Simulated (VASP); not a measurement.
Data:

```
CELL_PARAMETERS angstrom
      2.74013     0.00000     0.00000
     -0.91338     2.58341     0.00000
      0.00000     0.00000    30.72790
ATOMIC_POSITIONS crystal
  Mo 0.50000 0.50000 0.28157
  Mo 0.00000 0.00000 0.35438
  Mo 0.50000 0.50000 0.42719
  Mo 0.00000 0.00000 0.50000
  Mo 0.50000 0.50000 0.57281
  Mo 0.00000 0.00000 0.64562
  Mo 0.50000 0.50000 0.71843
```

Calculation: PBE GGA, VASP's PBE PAW potentials (set 64) (plane waves; VASP). Run with PREC = Normal, EDIFF = 1E-5, 400 eV cut-off, 11×11×1 Γ-centred mesh, first-order Methfessel-Paxton smearing of 0.10 eV, potentials Mo_sv.

### Question
The ions are relaxed. Give the cell that the relaxation ends in.

### Answer

```
CELL_PARAMETERS angstrom
      2.74013     0.00000     0.00000
     -0.91338     2.58341     0.00000
      0.00000     0.00000    30.72790
ATOMIC_POSITIONS crystal
  Mo 0.50000 0.50000 0.28449
  Mo 0.00000 0.00000 0.35391
  Mo 0.50000 0.50000 0.42713
  Mo 0.00000 0.00000 0.50000
  Mo 0.50000 0.50000 0.57287
  Mo 0.00000 0.00000 0.64609
  Mo 0.50000 0.50000 0.71551
```

### Question
How much energy does the relaxation gain?

### Answer
The energy (σ→0) changes by -11.1 meV/atom, in 12 ionic steps.

The cell is a thin slab with vacuum, built from Mo (bcc): (110) face.
